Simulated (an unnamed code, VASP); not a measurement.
# Cross-check of RePd2 (Pd-Re-Pd stack, (100) layers) between VASP and the unnamed code

Aim: how closely do two programs agree when they are given the same cell, functional and k mesh? The cell is taken from a series of runs on this material, whose earlier steps may have relaxed, scaled, displaced or heated it; both programs get it as it stands.

Main program and level: unnamed code; plane waves, with VASP 6.6.1 beside it; PBE.

## (1) The starting structure

The cell holds 3 atoms: 2 Pd and 1 Re. Cell: a = 2.739 Å, b = 2.739 Å, c = 31.578 Å, α = 90.0°, β = 90.0°, γ = 90.0°. It derives from RePd2. Vacuum lies along c.

## (2) the unnamed code: zone-centre phonons, PBE

The unnamed code runs on its PAW soft_1 files.

Second derivatives magnify differences that forces hide, and they need a tight electronic threshold.

The input, input.yaml:

```yaml
crystal:
  lattice:
    - [2.7393321626, 0.0, 0.0]
    - [0.0, 2.7393321626, 0.0]
    - [0.0, 0.0, 31.577680479]
  atoms:
    - { symbol: Pd, position: [0.0, 0.0, 0.1761399981] }
    - { symbol: Re, position: [0.5, 0.5, 0.2357494245] }
    - { symbol: Pd, position: [0.0, 0.0, 0.2953588509] }
  periodic: [true, true, false]
kpoints:
  mp_grid: { grid: [6, 6, 1] }
hamiltonian:
  xc: pbe
  pseudopotentials: { kind: paw, paw: { folder: soft_1 } }
scf:
  occupations: { method: methfessel_paxton, width: 0.2 }
output:
  eigenvalues: true
phonons:
  method: dfpt
  qmesh: [2, 2, 1]
  temperatures: { t_max: 1000, t_step: 50 }
  qpath:
    path: [[0.0, 0.0, 0.0], [0.0, 0.5, 0.0], [0.5, 0.5, 0.0], [0.0, 0.0, 0.0]]
    npoints: 10
```

Started as:

```sh
> dft run input.yaml --threads 8 --pin off --max-ram 20480MiB --backend cpu --events-out ev --progress --plain --runs-dir out
```

Numbers of over 12 decimals in the logs are rounded to 6 here.

The program printed:

```text
Warning: crystal.symmetry: narrowed to the stabiliser of the run's FFT grids — unitary ops 16 → 8. A phonons.method: dfpt run fills in the rows of the dynamical matrix that it does not solve by its symmetry operations, which is exact only for operations that map its FFT grids onto themselves: filled in by any other, the frequencies could depend on the order in which like atoms are typed, or, by more than the grids' own error, on where the crystal sits among the grids' points. Excluded: 8 operations. The run can therefore solve more perturbations, solve them on more k-points, or both, and cost more. [rest of the remark cut]
Engine: dft, aarch64-unknown-linux-gnu
Pseudopotentials: kind: paw
Pseudopotential: Pd, paw, valence charge 18, recommended cutoff 420 eV (normal), soft_1/Pd.paw
Pseudopotential: Re, paw, valence charge 15, recommended cutoff 420 eV (normal), soft_1/Re.paw
Functional definition: PBE
  parameter kappa = 0.804
  parameter beta = 0.066725
  exchange = pbe_x(kappa = kappa, mu = beta*pi^2/3)
  correlation = pbe_c(beta = beta)
Crystal: 3 atoms, lattice volume = 236.957 Å³
Basis set: ecut = 420 eV, 4733 PW (Γ), exchange–correlation on 40×40×432 points (8 copies of the dense FFT grid, shifted against one another)
Bands: 31, of which v1, the nominal top of the filled ones, is band 26 counted from 1 (25 counted from 0)
Symmetry: 16 space group operations
k-points: 10 of 36 (irreducible under 8 space group operations)
Non-local potential: Pd, projectors of the file, l = 0: 2, l = 1: 2, l = 2: 2, l = 3: 1
Non-local potential: Re, projectors of the file, l = 0: 3, l = 1: 2, l = 2: 2, l = 3: 1
PAW form: soft (Blöchl's): semilocal exchange-correlation on the pseudo side does not see the compensation charge
PAW one-centre angular grid: Pd, 590 points (default); XC on 64 Gauss nodes
PAW one-centre angular grid: Re, 590 points (default); XC on 64 Gauss nodes
Initial density: superposition of atomic densities (neutral atoms: chi_scale 0, normalization atom)
Initial wavefunctions: pseudopotential atomic-orbital guess
Functional: x = pbe(κ = 0.804, μ = 0.219515), c = pbe(β = 0.066725)
SCF iter   1: F=—  HF=-24820.846176 eV  |F-HF|=—  |Δ(HF+E_count)|=         —  Δρ=1.19e-1  dr2=8.22e1  ethr=3.10e-3  ⟨swp⟩=17.1  Hψ=5450  notcnv=0  defer=3
automatic band count: the SCF goes on with 36 bands, as 31 were too few: they end inside the smearing window of the response
preconditioner: auto → LDOS  [metal: Δε(μ)=0.017 eV  Ē_g=7.993 eV  σ=0.200 eV  W_gap=0.07  n_scr=20 (ndim 8)  ℏωp=12.5 eV  f_vac=0.766  D(μ)=7.42/eV (n_scr^D=50)  β→1.0]
SCF iter   2: F=—  HF=-24815.391710 eV  |F-HF|=—  |Δ(HF+E_count)|=    5.45e0  S|Δr|=    0.00e0  Δρ=6.13e-2  dr2=8.79e0  ethr=3.10e-3  ⟨swp⟩=4.2  Hψ=1075  notcnv=0  defer=29
SCF iter   3: F=—  HF=-24814.122299 eV  |F-HF|=—  |Δ(HF+E_count)|=    1.27e0  S|Δr|=    0.00e0  Δρ=3.74e-2  dr2=6.12e0  ethr=3.10e-3  ⟨swp⟩=3.3  Hψ=997  notcnv=0  defer=32
SCF iter   4: F=—  HF=-24813.585029 eV  |F-HF|=—  |Δ(HF+E_count)|=   5.37e-1  S|Δr|=    0.00e0  Δρ=9.13e-3  dr2=2.73e-1  ethr=3.10e-3  ⟨swp⟩=2.7  Hψ=705  notcnv=0  defer=32
SCF iter   5: F=—  HF=-24813.588472 eV  |F-HF|=—  |Δ(HF+E_count)|=   3.44e-3  S|Δr|=    0.00e0  Δρ=4.43e-3  dr2=6.47e-2  ethr=5.35e-4  ⟨swp⟩=3.4  Hψ=741  notcnv=0  defer=31
SCF iter   6: F=—  HF=-24813.579500 eV  |F-HF|=—  |Δ(HF+E_count)|=   8.97e-3  S|Δr|=    0.00e0  Δρ=1.18e-3  dr2=6.98e-3  ethr=1.27e-4  ⟨swp⟩=3.2  Hψ=634  notcnv=0  defer=31
SCF iter   7: F=—  HF=-24813.580098 eV  |F-HF|=—  |Δ(HF+E_count)|=   5.98e-4  S|Δr|=    0.00e0  Δρ=5.19e-4  dr2=9.59e-4  ethr=1.37e-5  ⟨swp⟩=3.8  Hψ=700  notcnv=0  defer=31
SCF iter   8: F=—  HF=-24813.580266 eV  |F-HF|=—  |Δ(HF+E_count)|=   1.69e-4  S|Δr|=    0.00e0  Δρ=1.21e-4  dr2=1.35e-4  ethr=1.88e-6  ⟨swp⟩=2.9  Hψ=619  notcnv=0  defer=31
SCF iter   9: F=—  HF=-24813.580277 eV  |F-HF|=—  |Δ(HF+E_count)|=   1.03e-5  S|Δr|=    0.00e0  Δρ=6.61e-5  dr2=1.93e-5  ethr=2.65e-7  ⟨swp⟩=3.3  Hψ=636  notcnv=0  defer=30
SCF iter  10: F=—  HF=-24813.580281 eV  |F-HF|=—  |Δ(HF+E_count)|=   4.62e-6  S|Δr|=    0.00e0  Δρ=1.57e-5  dr2=1.05e-6  ethr=3.78e-8  ⟨swp⟩=3.0  Hψ=552  notcnv=0  defer=30
SCF iter  11: F=—  HF=-24813.580268 eV  |F-HF|=—  |Δ(HF+E_count)|=   1.30e-5  S|Δr|=    0.00e0  Δρ=7.57e-6  dr2=1.15e-7  ethr=2.06e-9  ⟨swp⟩=3.6  Hψ=791  notcnv=0  defer=30
SCF iter  12: F=—  HF=-24813.580268 eV  |F-HF|=—  |Δ(HF+E_count)|=   5.01e-8  S|Δr|=    0.00e0  Δρ=2.18e-6  dr2=1.01e-8  ethr=2.25e-10  ⟨swp⟩=4.0  Hψ=798  notcnv=0  defer=30
SCF iter  13: F=—  HF=-24813.580268 eV  |F-HF|=—  |Δ(HF+E_count)|=   1.32e-8  S|Δr|=    0.00e0  Δρ=6.92e-7  dr2=9.77e-10  ethr=1.99e-11  ⟨swp⟩=3.2  Hψ=667  notcnv=0  defer=30
SCF iter  14: F=—  HF=-24813.580268 eV  |F-HF|=—  |Δ(HF+E_count)|=   6.16e-9  S|Δr|=    0.00e0  Δρ=3.34e-7  dr2=5.01e-10  ethr=1.92e-12  ⟨swp⟩=3.3  Hψ=733  notcnv=0  defer=30
SCF iter  15: F=—  HF=-24813.580268 eV  |F-HF|=—  |Δ(HF+E_count)|=  7.71e-10  S|Δr|=    0.00e0  Δρ=9.87e-8  dr2=1.76e-11  ethr=1.00e-12  ⟨swp⟩=3.2  Hψ=690  notcnv=0  defer=30
SCF iter  16: F=-24813.580268 eV  HF=-24813.580268 eV  |F-HF|=1.89e-10  |Δ(HF+E_count)|=   1.14e-9  S|Δr|=    0.00e0  Δρ=3.04e-8  dr2=1.74e-12  ethr=1.00e-12  ⟨swp⟩=25.4  Hψ=3097  notcnv=0
SCF 1 converged in 16 iterations: F = -24813.580268 eV  dr2 = 1.74e-12
  greatest PAW one-centre occupation: 1.000 electrons in one spin orbital (limit 2), on the Re atom at site 1 (counted from 0), in its partial waves of l = 0
phonons: the bands overlap, so this run is a metal and interpolates without the dipole-dipole term. If the crystal is really an insulator or semiconductor, its LO-TO splitting is missing
NSCF: frozen V_eff on 10 k-points
NSCF: frozen V_eff on 16 k-points
DFPT response loops at q = (0, 0, 0) (fractional): preconditioner auto → none (partly filled bands, converged f_vac=0.760); β = 0.50; Broyden in place of MSR1
NSCF: frozen V_eff on 32 k-points
DFPT response loops at q = (0, -0.5, 0) (fractional): mixed as the last ones told, above
NSCF: frozen V_eff on 32 k-points
DFPT response loops at q = (-0.5, -0.5, 0) (fractional): mixed as the last ones told, above
SCF converged after 16 iterations
Stability not checked: this state was not tested for a lower state beside it, because cold or Methfessel-Paxton smearing, or corrected tetrahedra, fill the levels in a way that the test cannot read (fill_not_monotonic; see scf.lower_state_search)
Free energy (F): -24813.580268 eV
Harris-Foulkes:  -24813.580268 eV  (|F-HF|=1.89e-10)
Internal energy: -24813.569288 eV  (E = F + TS)
E sigma→0 (E₀):  -24813.577523 eV
Entropy (-TS):   -0.010980 eV (-3.660 meV/atom)
Fermi energy:    -4.495591 eV
--- Per-component energies (eV) ---
  E_band       = -1672.901312
  E_kinetic    = 1418.753081
  E_local      = -193407.913092  (includes V_loc(G=0)·N_el)
  E_nonlocal   = 821.936561
  E_hartree    = 95568.910293
  E_xc         = -631.645183
  E_vxc        = -637.767040  (∫ρ·V_xc dr)
  E_paw        = -16326.778103  (= ΣΔE_a)
  E_vpaw       = -1005.731902  (= ΣTr[D̂ρ^β])
  E_aug_tail   = 0.000505  (compensation charges beyond the density's cutoff)
  E_ewald      = 87743.166650
  E_smearing   = -0.010980  (= −TS)
  E_closure    = -0.000000  (closes the sum)
  Σ components = -24813.580268   (vs F -24813.580268, Δ=0.00e0)
--- Band table (eV; the first three rows and the last of 10) ---
  k-point 0: bands = [... 22 lower, -6.4862, -5.8552, -5.7485, -5.6228, -4.0584, -3.0581, -3.0581, -2.6479, ... 6 higher]
  k-point 1: bands = [... 22 lower, -6.6504, -6.0321, -6.0195, -5.6538, -4.4951, -3.1492, -2.9091, -2.8615, ... 6 higher]
  k-point 2: bands = [... 22 lower, -6.5734, -6.4737, -6.3371, -4.4115, -4.3714, -3.6267, -2.8130, -1.3806, ... 6 higher]
  k-point 9: bands = [... 22 lower, -4.7630, -4.6210, -4.6188, -2.9688, -0.4061, -0.4061, -0.3574, 4.0883, ... 6 higher]
  ° read free of the cell's end (the report's vacuum.weakly_bound_levels)
--- Phonons (Γ-DFPT): 6 representative perturbations + reference (Σ response iterations 30) ---
  ASR residual: 7.675e-5 → 0.000e0 eV/Å²; symmetrization residual: 3.546e-5 eV/Å²
  The last average, over the group as it would stand without the narrowing to the FFT grids, took up to 1.482e-5 eV/Å² of the zone centre's force constants
  ASR residual per site (eV/Å²): 1.60e-5 7.68e-5 4.89e-5
  Γ frequencies (cm⁻¹): 0.00 0.00 0.00 106.81 106.81 142.63 142.63 148.94 167.07
--- Phonons (arbitrary-q DFPT): 3 irreducible q on the 2×2×1 mesh ---
  q = [0.0000, 0.0000, 0.0000] (star 1, of the zone-centre solve; hermiticity 6.96e-6, symmetrization 1.11e-12, taken by the last average 1.45e-6): -0.00 -0.00 0.00 106.81 106.81 142.63 142.63 148.94 167.07
  q = [0.0000, -0.5000, 0.0000] (star 2, 9 solved perturbations on 16 of 36 k-point pairs; hermiticity 1.23e-5, symmetrization 1.43e-8, taken by the last average 2.32e-6): -94.50 -28.54 42.00 85.30 98.06 142.39 143.07 192.10 193.29
  q = [-0.5000, -0.5000, 0.0000] (star 1, 6 solved perturbations in 78 linear systems a pass and spin channel, the states on 16 of 36 k-point pairs; hermiticity 1.34e-6, symmetrization 6.30e-9, taken by the last average 1.19e-6): -97.84 -57.73 -57.73 131.81 136.65 200.65 200.65 202.88 202.88
  sum rule: each row above includes the acoustic sum rule's correction from the zone centre's row sums; it moved no ω² by more than (0.35 cm⁻¹)²
  mesh force constants: q→R imaginary residual 1.47e-17; ASR residual 7.675e-5 → 0.000e0 eV/Å²; symmetrization residual 7.105e-15 eV/Å²
  interpolated dispersion: 31 rows × 9 modes
  density of states and harmonic sums: on the 22×22×1 q-mesh, interpolated from the force constants of a 2×2×1 supercell (no non-analytic term)
  largest difference from the sums on the solved wave vectors: F 1.46e-1 eV, S 1.84e-4 and C_V 3.87e-5 eV/K
  zero-point energy: 0.057862 eV/cell   skipped modes (ω ≤ 0): 160, of them read as no rigid motion or as one in doubt: 157 (2.048e0 modes/cell left out, lowest -97.84 cm⁻¹)   left out of the sums: 2.28e-1 of the cell's modes: C_V's classical limit lies that fraction below 3 k_B per atom; for a crystal, a wire or a layer, F and S can be off by more, and a phonons.interpolated_qmesh denser along its periods is the remedy for the sampling
```

Wall time 38 s (8 threads of Arm Neoverse V2, shared host); peak memory 1.2 GiB.

(Continued in part 2 of 2.)

[Lines on the potential files, build, host, timing and source positions are cut from VASP's logs without a mark.]

[Logs are printed without paths, hosts, clocks, repeated set-up lines and the standing remarks that a program may print on its own settings, such as how far it seeks lower states.]

[Hosts, paths, dates, database ids (printed as entryN), source tags and the programs' standing remarks are cut or masked in the printed files.]

[VASP runs that did not converge can be left out without a line of their own.]
